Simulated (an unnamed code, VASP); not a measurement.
**Hf16Pt21O26 (o-HfO2(111) on Pt(111), periodic, layer 11.0 A thick, 6 interface O taken out): VASP beside the unnamed code**

One calculation is typed for both programs; each brings its own data sets. How far apart do they land? Of the first pair: The structure shown is the start of the unnamed-code relaxation below; VASP solves that cell, so the two are compared at the walk's first step.

Calculated with the unnamed code; plane waves, with VASP 6.6.1 beside it; PBE.

## 1. Set-up

The cell holds 63 atoms: 21 Pt, 26 O and 16 Hf. Its edges and angles: a = 7.427 Å, b = 7.427 Å, c = 18.989 Å, α = 90.0°, β = 90.0°, γ = 60.0°. It derives from Pt. O-HfO2(111) slab, 4 repeats (11.0 A between outer planes), strained in the plane by up to 3.7 % to a cell of 48 A^2 of Pt(111) (3 repeats); periodic, two interfaces; starting gap 1.9 A. Of 4 lateral registries the lowest after a short relaxation was kept. Relaxed with the MACE-MP-0b2 potential, the cell's length along the normal too. Then 6 of the 8 O of o-HfO2 next to Pt, drawn at random, were taken out, and the atoms relaxed again. Lattice constants are starting values near those of PBE. The structure's axis is c.

## 2. The unnamed code: relaxation, PBE

The unnamed code runs on its default PAW (the set named soft_2) files.

The two programs are compared at the cell with which this relaxation starts, whose forces are those of its first step.

File input.yaml:

```yaml
crystal:
  lattice:
    - [7.42719, 0.0, 0.0]
    - [3.71359, 6.43214, 0.0]
    - [0.0, 0.0, 18.98928]
  atoms:
    - { symbol: Pt, position: [0.70569, 0.43139, 0.96665] }
    - { symbol: Pt, position: [0.95398, 0.36815, 0.1074] }
    - { symbol: Pt, position: [0.77797, 0.58624, 0.24289] }
    - { symbol: Pt, position: [0.41957, 0.28627, 0.97211] }
    - { symbol: Pt, position: [0.66473, 0.23538, 0.11745] }
    - { symbol: Pt, position: [0.49403, 0.45293, 0.25079] }
    - { symbol: Pt, position: [0.13651, 0.13151, 0.98088] }
    - { symbol: Pt, position: [0.38012, 0.08757, 0.1165] }
    - { symbol: Pt, position: [0.19546, 0.31256, 0.24646] }
    - { symbol: Pt, position: [0.83913, 0.00836, 0.99071] }
    - { symbol: Pt, position: [0.09287, 0.9463, 0.11861] }
    - { symbol: Pt, position: [0.92857, 0.16288, 0.25889] }
    - { symbol: Pt, position: [0.56212, 0.85779, 0.9891] }
    - { symbol: Pt, position: [0.81626, 0.79329, 0.11294] }
    - { symbol: Pt, position: [0.63386, 0.02653, 0.23646] }
    - { symbol: Pt, position: [0.28384, 0.69907, 0.99604] }
    - { symbol: Pt, position: [0.53027, 0.6552, 0.11778] }
    - { symbol: Pt, position: [0.34856, 0.87292, 0.25088] }
    - { symbol: Pt, position: [0.99144, 0.57067, 0.9621] }
    - { symbol: Pt, position: [0.23714, 0.50624, 0.11333] }
    - { symbol: Pt, position: [0.07261, 0.73423, 0.24419] }
    - { symbol: O, position: [0.63271, 0.99812, 0.35136] }
    - { symbol: Hf, position: [0.6284, 0.26435, 0.37505] }
    - { symbol: Hf, position: [0.60916, 0.75458, 0.376] }
    - { symbol: Hf, position: [0.10192, 0.82072, 0.38533] }
    - { symbol: O, position: [0.95704, 0.64022, 0.39869] }
    - { symbol: Hf, position: [0.08164, 0.32721, 0.38495] }
    - { symbol: O, position: [0.2724, 0.98672, 0.41389] }
    - { symbol: O, position: [0.7612, 0.44042, 0.41762] }
    - { symbol: O, position: [0.35444, 0.33482, 0.42239] }
    - { symbol: O, position: [0.8605, 0.03447, 0.44422] }
    - { symbol: O, position: [0.2587, 0.70178, 0.48106] }
    - { symbol: O, position: [0.61777, 0.79092, 0.48748] }
    - { symbol: O, position: [0.08572, 0.30813, 0.50405] }
    - { symbol: Hf, position: [0.30313, 0.95023, 0.52784] }
    - { symbol: Hf, position: [0.28045, 0.43939, 0.53158] }
    - { symbol: Hf, position: [0.76766, 0.50036, 0.54218] }
    - { symbol: O, position: [0.61379, 0.33112, 0.53837] }
    - { symbol: Hf, position: [0.76562, 0.99727, 0.54735] }
    - { symbol: O, position: [0.94087, 0.67938, 0.57274] }
    - { symbol: O, position: [0.44449, 0.11345, 0.57241] }
    - { symbol: O, position: [0.02751, 0.01801, 0.58353] }
    - { symbol: O, position: [0.49093, 0.70918, 0.60311] }
    - { symbol: O, position: [0.89114, 0.40224, 0.64459] }
    - { symbol: O, position: [0.28389, 0.46189, 0.64173] }
    - { symbol: O, position: [0.74932, 0.01022, 0.66573] }
    - { symbol: Hf, position: [0.96544, 0.64696, 0.68582] }
    - { symbol: Hf, position: [0.97891, 0.1144, 0.68713] }
    - { symbol: Hf, position: [0.43615, 0.19658, 0.6965] }
    - { symbol: O, position: [0.28641, 0.02768, 0.69682] }
    - { symbol: Hf, position: [0.44411, 0.67921, 0.70848] }
    - { symbol: O, position: [0.57884, 0.3634, 0.74867] }
    - { symbol: O, position: [0.12551, 0.79689, 0.71947] }
    - { symbol: O, position: [0.70007, 0.70491, 0.74537] }
    - { symbol: O, position: [0.13629, 0.42655, 0.76195] }
    - { symbol: O, position: [0.46718, 0.10787, 0.81314] }
    - { symbol: O, position: [0.98545, 0.15609, 0.81262] }
    - { symbol: O, position: [0.39502, 0.7604, 0.8226] }
    - { symbol: Hf, position: [0.67273, 0.22133, 0.84993] }
    - { symbol: Hf, position: [0.65329, 0.78334, 0.85333] }
    - { symbol: Hf, position: [0.12035, 0.86418, 0.8753] }
    - { symbol: Hf, position: [0.16526, 0.28725, 0.85564] }
    - { symbol: O, position: [0.84961, 0.90649, 0.82718] }
kpoints:
  mp_grid: { grid: [3, 3, 1] }
hamiltonian:
  xc: pbe
scf:
  occupations: { method: fermi_dirac, width: 0.1 }
output:
  forces: true
relax:
  f_tol: 0.04
  max_steps: 150
  cell: { fix: [a, b, alpha, beta, gamma] }
```

Command:

```sh
> dft run input.yaml --threads 5 --pin off --max-ram 76800MiB --backend cuda --events-out ev --progress --plain --runs-dir out
```

Numbers of over 12 decimals in the logs are rounded to 6 here.

The program printed:

```text
Engine: dft, x86_64-unknown-linux-gnu
Pseudopotentials: kind: paw
Pseudopotential: Pt, paw, valence charge 18, recommended cutoff 420 eV (normal), Pt.paw
Pseudopotential: O, paw, valence charge 6, recommended cutoff 420 eV (normal), O.paw
Pseudopotential: Hf, paw, valence charge 26, recommended cutoff 420 eV (normal), Hf.paw
Functional definition: PBE
  parameter kappa = 0.804
  parameter beta = 0.066725
  exchange = pbe_x(kappa = kappa, mu = beta*pi^2/3)
  correlation = pbe_c(beta = beta)
device memory: the entry about to start is reckoned to put 20.3 GiB on a device that reports 49.7 GiB free
GPU FFT provider: cuFFT
GPU libraries: cuBLAS 13.8.2, cuFFT 12.4.0, cuSOLVER 12.3.4
Crystal: 63 atoms, lattice volume = 907.170 Å³
Basis set: ecut = 420 eV, 17811 PW (Γ), exchange–correlation on 100×100×256 points (8 copies of the dense FFT grid, shifted against one another)
Bands: 570, of which v1, the nominal top of the filled ones, is band 475 counted from 1 (474 counted from 0)
Symmetry: 1 space group operations
Space group: P1 (ITA 1), of the structure as read, at distance tolerance 9.7e-5 Å
k-points: 5 of 9 (time reversal used)
Non-local potential: Pt, projectors of the file, l = 0: 3, l = 1: 2, l = 2: 2, l = 3: 1
Non-local potential: O, projectors of the file, l = 0: 2, l = 1: 2, l = 2: 1
Non-local potential: Hf, projectors of the file, l = 0: 3, l = 1: 2, l = 2: 2, l = 3: 3
PAW form: soft (Blöchl's): semilocal exchange-correlation on the pseudo side does not see the compensation charge
PAW one-centre angular grid: Pt, 590 points (default); XC on 64 Gauss nodes
PAW one-centre angular grid: O, 110 points (default); XC on 64 Gauss nodes
PAW one-centre angular grid: Hf, 590 points (default); XC on 64 Gauss nodes
Initial density: superposition of atomic densities (neutral atoms: chi_scale 0, normalization atom), corrected by the library's trained network
Initial wavefunctions: pseudopotential atomic-orbital guess
GPU buffer pool allocated for 320000 grid points (all kernels)
GPU transforms: local potential and band sums: pruned to the plane-wave sphere, on 50×50×125
Functional: x = pbe(κ = 0.804, μ = 0.219515), c = pbe(β = 0.066725)
SCF iter   1: F=—  HF=-529350.054362 eV  |F-HF|=—  |Δ(HF+E_count)|=         —  Δρ=1.06e-2  dr2=1.14e1  ethr=1.77e-3  ⟨swp⟩=5.0  Hψ=8899  notcnv=0  defer=158
preconditioner: auto → LDOS  [metal: Δε(μ)=0.007 eV  Ē_g=14.691 eV  σ=0.100 eV  W_gap=0.02  n_scr=310 (ndim 8)  ℏωp=33.8 eV  f_vac=0.029  D(μ)=23.53/eV (n_scr^D=162)  β→1.0]
SCF iter   2: F=—  HF=-529349.967904 eV  |F-HF|=—  |Δ(HF+E_count)|=   8.65e-2  Δρ=1.18e-2  dr2=3.70e0  ethr=1.20e-3  ⟨swp⟩=2.0  Hψ=3556  notcnv=0  defer=175
SCF iter   3: F=—  HF=-529349.561715 eV  |F-HF|=—  |Δ(HF+E_count)|=   4.06e-1  Δρ=3.62e-3  dr2=3.64e-1  ethr=3.89e-4  ⟨swp⟩=2.0  Hψ=3839  notcnv=0  defer=175
SCF iter   4: F=—  HF=-529349.545530 eV  |F-HF|=—  |Δ(HF+E_count)|=   1.62e-2  Δρ=2.63e-3  dr2=1.22e-1  ethr=3.84e-5  ⟨swp⟩=2.0  Hψ=4467  notcnv=0  defer=175
SCF iter   5: F=—  HF=-529349.517680 eV  |F-HF|=—  |Δ(HF+E_count)|=   2.78e-2  Δρ=7.88e-4  dr2=1.53e-2  ethr=1.29e-5  ⟨swp⟩=2.0  Hψ=4470  notcnv=0  defer=175
SCF iter   6: F=—  HF=-529349.522827 eV  |F-HF|=—  |Δ(HF+E_count)|=   5.15e-3  Δρ=4.05e-4  dr2=2.92e-3  ethr=1.62e-6  ⟨swp⟩=2.0  Hψ=3758  notcnv=0  defer=175
SCF iter   7: F=—  HF=-529349.516424 eV  |F-HF|=—  |Δ(HF+E_count)|=   6.40e-3  Δρ=1.71e-4  dr2=3.92e-4  ethr=3.07e-7  ⟨swp⟩=2.0  Hψ=3933  notcnv=0  defer=175
SCF iter   8: F=—  HF=-529349.516480 eV  |F-HF|=—  |Δ(HF+E_count)|=   5.59e-5  Δρ=8.15e-5  dr2=7.89e-5  ethr=4.13e-8  ⟨swp⟩=2.0  Hψ=3946  notcnv=0  defer=175
SCF iter   9: F=—  HF=-529349.521816 eV  |F-HF|=—  |Δ(HF+E_count)|=   5.34e-3  Δρ=3.91e-5  dr2=1.91e-5  ethr=8.30e-9  ⟨swp⟩=2.0  Hψ=4501  notcnv=0  defer=175
SCF iter  10: F=—  HF=-529349.521815 eV  |F-HF|=—  |Δ(HF+E_count)|=   1.79e-6  Δρ=1.61e-5  dr2=3.21e-6  ethr=2.01e-9  ⟨swp⟩=2.0  Hψ=3942  notcnv=0  defer=175
SCF iter  11: F=—  HF=-529349.521814 eV  |F-HF|=—  |Δ(HF+E_count)|=   1.96e-7  Δρ=8.36e-6  dr2=8.00e-7  ethr=3.38e-10  ⟨swp⟩=2.0  Hψ=3295  notcnv=0  defer=175
SCF iter  12: F=—  HF=-529349.521814 eV  |F-HF|=—  |Δ(HF+E_count)|=   4.18e-8  Δρ=3.90e-6  dr2=1.75e-7  ethr=8.42e-11  ⟨swp⟩=2.0  Hψ=4241  notcnv=0  defer=175
SCF iter  13: F=-529349.521814 eV  HF=-529349.521814 eV  |F-HF|=2.74e-8  |Δ(HF+E_count)|=   1.61e-8  Δρ=1.56e-6  dr2=3.28e-8  ethr=1.05e-11  ⟨swp⟩=4.0  Hψ=7193  notcnv=0
SCF 1 converged in 13 iterations: F = -529349.521814 eV  dr2 = 3.28e-8
  greatest PAW one-centre occupation: 1.000 electrons in one spin orbital (limit 2), on the Pt atom at site 6 (counted from 0), in its partial waves of l = 0
[...]
--- Relaxed structure (16 steps of the walk, 13 accepted, 2 SCFs on fresh bases) ---
  F+E_penalty+E_count = -529351.19794226 eV   max|allowed force component| = 2.832e-2 eV/Å   (the final SCF, on the basis selected at the relaxed cell)
  cell:  # Å, volume = 871.4141 Å³
    - [7.42719, 0, 0]
    - [3.71359, 6.43214, 0]
    - [0, 0, 18.240828]
  atoms:
    - { symbol: Pt, position: [0.745694, 0.431274, 0.963827] }
    - { symbol: Pt, position: [0.982132, 0.364174, 0.108096] }
    - { symbol: Pt, position: [0.808185, 0.588250, 0.244951] }
    - { symbol: Pt, position: [0.439938, 0.285979, 0.975921] }
    - { symbol: Pt, position: [0.693413, 0.230542, 0.118849] }
    - { symbol: Pt, position: [0.503859, 0.472164, 0.254979] }
    - { symbol: Pt, position: [0.177053, 0.113992, 0.983112] }
    - { symbol: Pt, position: [0.408115, 0.085481, 0.116432] }
    - { symbol: Pt, position: [0.227729, 0.317936, 0.246812] }
    - { symbol: Pt, position: [0.867618, 0.015667, 0.987003] }
    - { symbol: Pt, position: [0.121814, 0.940584, 0.116265] }
    - { symbol: Pt, position: [0.943502, 0.169402, 0.259333] }
    - { symbol: Pt, position: [0.598408, 0.853407, 0.993311] }
    - { symbol: Pt, position: [0.847572, 0.788436, 0.112346] }
    - { symbol: Pt, position: [0.657462, 0.031768, 0.239855] }
    - { symbol: Pt, position: [0.319124, 0.696282, 0.989344] }
    - { symbol: Pt, position: [0.560483, 0.648316, 0.116411] }
    - { symbol: Pt, position: [0.368323, 0.887540, 0.245143] }
    - { symbol: Pt, position: [1.020620, 0.582200, 0.961888] }
    - { symbol: Pt, position: [0.269035, 0.507022, 0.111591] }
    - { symbol: Pt, position: [0.088603, 0.741259, 0.240146] }
    - { symbol: O, position: [0.719459, 0.952809, 0.354376] }
    - { symbol: Hf, position: [0.630049, 0.262695, 0.377970] }
    - { symbol: Hf, position: [0.591525, 0.772718, 0.372102] }
    - { symbol: Hf, position: [0.075536, 0.823317, 0.383263] }
    - { symbol: O, position: [1.017663, 0.600836, 0.418755] }
    - { symbol: Hf, position: [0.086461, 0.314596, 0.381540] }
    - { symbol: O, position: [0.264551, 0.984508, 0.408370] }
    - { symbol: O, position: [0.736923, 0.463840, 0.416762] }
    - { symbol: O, position: [0.382292, 0.280705, 0.427671] }
    - { symbol: O, position: [0.871316, 0.049035, 0.451702] }
    - { symbol: O, position: [0.273862, 0.696703, 0.479213] }
    - { symbol: O, position: [0.609262, 0.821902, 0.486400] }
    - { symbol: O, position: [0.069653, 0.295400, 0.505104] }
    - { symbol: Hf, position: [0.273025, 0.963358, 0.527705] }
    - { symbol: Hf, position: [0.251657, 0.454211, 0.525645] }
    - { symbol: Hf, position: [0.746964, 0.510788, 0.537429] }
    - { symbol: O, position: [0.601952, 0.332733, 0.540031] }
    - { symbol: Hf, position: [0.734541, 1.004735, 0.545155] }
    - { symbol: O, position: [0.927668, 0.675807, 0.571144] }
    - { symbol: O, position: [0.412785, 0.131914, 0.577437] }
    - { symbol: O, position: [0.017564, -0.00165028, 0.587201] }
    - { symbol: O, position: [0.484436, 0.718483, 0.601120] }
    - { symbol: O, position: [0.879285, 0.399754, 0.643889] }
    - { symbol: O, position: [0.276998, 0.487747, 0.641960] }
    - { symbol: O, position: [0.727065, 0.00394263, 0.665632] }
    - { symbol: Hf, position: [0.934859, 0.656474, 0.686080] }
    - { symbol: Hf, position: [0.941826, 0.125102, 0.691054] }
    - { symbol: Hf, position: [0.401789, 0.201399, 0.694395] }
    - { symbol: O, position: [0.258097, 0.025675, 0.696433] }
    - { symbol: Hf, position: [0.413488, 0.671427, 0.704834] }
    - { symbol: O, position: [0.577489, 0.350387, 0.744326] }
    - { symbol: O, position: [0.097232, 0.798536, 0.731218] }
    - { symbol: O, position: [0.679334, 0.695645, 0.743425] }
    - { symbol: O, position: [0.122545, 0.424839, 0.758647] }
    - { symbol: O, position: [0.430080, 0.117347, 0.816497] }
    - { symbol: O, position: [0.962799, 0.155917, 0.812603] }
    - { symbol: O, position: [0.385395, 0.735255, 0.820530] }
    - { symbol: Hf, position: [0.650241, 0.227220, 0.852381] }
    - { symbol: Hf, position: [0.610574, 0.799087, 0.852911] }
    - { symbol: Hf, position: [0.098536, 0.836968, 0.863115] }
    - { symbol: Hf, position: [0.124573, 0.294261, 0.857033] }
    - { symbol: O, position: [0.805718, 0.916111, 0.826685] }
```

Run time: 43 s. Hardware: 1 × NVIDIA H100 80GB HBM3 with 5 threads of AMD EPYC 7R13 (Zen 3), shared host; peak memory 1.4 GiB.

In the SCF lines HF is the Harris–Foulkes energy and dr2 the Hartree energy of the density residual, in eV; the loop may stop once dr2 is under the threshold and the program's other checks hold. Hψ counts applications of the Hamiltonian.

[end of part 1 of 2]

[Lines on the potential files, build, host, timing and source positions are cut from VASP's logs without a mark.]

[Logs are printed without paths, hosts, clocks, repeated set-up lines and the standing remarks that a program may print on its own settings, such as how far it seeks lower states.]

[Hosts, paths, dates, database ids (printed as entryN), source tags and the programs' standing remarks are cut or masked in the printed files.]

[VASP runs that did not converge can be left out without a line of their own.]
